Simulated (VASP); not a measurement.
A convergence study with VASP on NbC (rock salt): a few settings are varied, all else stays as given below, so the limit is that of these other settings.

```yaml
crystal:
  lattice:
    - [0.00000, 2.23500, 2.23500]
    - [2.23500, 0.00000, 2.23500]
    - [2.23500, 2.23500, 0.00000]
  atoms:
    - { symbol: Nb, position: [0.00000, 0.00000, 0.00000] }
    - { symbol: C, position: [0.50000, 0.50000, 0.50000] }
```

The numbers are results of PBE GGA, VASP's PBE PAW potentials (set 64) (plane waves; VASP), not measurements. E is the energy extrapolated to zero smearing, not the free energy, which depends far more on the width under Fermi (ISMEAR = -1) and Gaussian (ISMEAR = 0) smearing. The last row used: 700 eV cut-off, 22×22×22 Γ-centred mesh, second-order Methfessel-Paxton smearing of 0.40 eV, potentials Nb_sv C.

```csv
setting,E (eV/atom),pressure (GPa),irreducible k-points
"ISMEAR = -1, SIGMA = 0.01, 8×8×8 mesh",-10.2696,2.48,29
"ISMEAR = -1, SIGMA = 0.1, 8×8×8 mesh",-10.2702,2.59,29
"ISMEAR = 0, SIGMA = 0.01, 8×8×8 mesh",-10.2695,2.48,29
"ISMEAR = 0, SIGMA = 0.1, 8×8×8 mesh",-10.2700,2.49,29
"ISMEAR = 1, SIGMA = 0.01, 8×8×8 mesh",[?],2.48,29
"ISMEAR = 1, SIGMA = 0.2, 8×8×8 mesh",[?],2.46,29
"ISMEAR = 2, SIGMA = 0.05, 8×8×8 mesh",-10.2696,2.48,29
"ISMEAR = 2, SIGMA = 0.2, 8×8×8 mesh",-10.2698,2.47,29
"ISMEAR = -1, SIGMA = 0.01, 16×16×16 mesh",-10.2736,2.44,145
"ISMEAR = -1, SIGMA = 0.2, 16×16×16 mesh",-10.2733,2.87,145
"ISMEAR = 0, SIGMA = 0.01, 16×16×16 mesh",-10.2736,2.44,145
"ISMEAR = 0, SIGMA = 0.2, 16×16×16 mesh",-10.2736,2.51,145
"ISMEAR = 1, SIGMA = 0.01, 16×16×16 mesh",-10.2736,2.44,145
"ISMEAR = 1, SIGMA = 0.4, 16×16×16 mesh",-10.2736,2.44,145
"ISMEAR = 2, SIGMA = 0.05, 16×16×16 mesh",-10.2736,2.44,145
"ISMEAR = 2, SIGMA = 0.4, 16×16×16 mesh",-10.2735,2.45,145
"ISMEAR = -1, SIGMA = 0.05, 22×22×22 mesh",-10.2731,2.48,328
"ISMEAR = -1, SIGMA = 0.2, 22×22×22 mesh",-10.2733,2.87,328
"ISMEAR = 0, SIGMA = 0.05, 22×22×22 mesh",-10.2731,2.46,328
"ISMEAR = 0, SIGMA = 0.2, 22×22×22 mesh",-10.2732,2.52,328
"ISMEAR = 1, SIGMA = 0.05, 22×22×22 mesh",-10.2731,2.46,328
"ISMEAR = 1, SIGMA = 0.4, 22×22×22 mesh",-10.2734,2.45,328
"ISMEAR = 2, SIGMA = 0.1, 22×22×22 mesh",-10.2731,2.46,328
"ISMEAR = 2, SIGMA = 0.4, 22×22×22 mesh",-10.2734,2.45,328
```

**Question.** Complete the blanks.

**Answer.** 
- ISMEAR = 1, SIGMA = 0.01, 8×8×8 mesh, E (eV/atom): -10.2694
- ISMEAR = 1, SIGMA = 0.2, 8×8×8 mesh, E (eV/atom): -10.2699

VASP warned of too few bands at ISMEAR = -1, SIGMA = 0.1, 8×8×8 mesh; ISMEAR = 1, SIGMA = 0.2, 8×8×8 mesh; ISMEAR = 2, SIGMA = 0.2, 8×8×8 mesh; ISMEAR = -1, SIGMA = 0.2, 16×16×16 mesh; ISMEAR = 1, SIGMA = 0.4, 16×16×16 mesh; ISMEAR = 2, SIGMA = 0.4, 16×16×16 mesh; ISMEAR = -1, SIGMA = 0.2, 22×22×22 mesh; ISMEAR = 1, SIGMA = 0.4, 22×22×22 mesh; ISMEAR = 2, SIGMA = 0.4, 22×22×22 mesh.

Left out are rungs that failed or repeat a setting and relaxations that didn't move; long series are thinned to 24 rows.

The compound is NbC in the rock salt structure. The cell was not relaxed at this level. The electron count is odd and the run is not spin-polarised, which forces a metal.
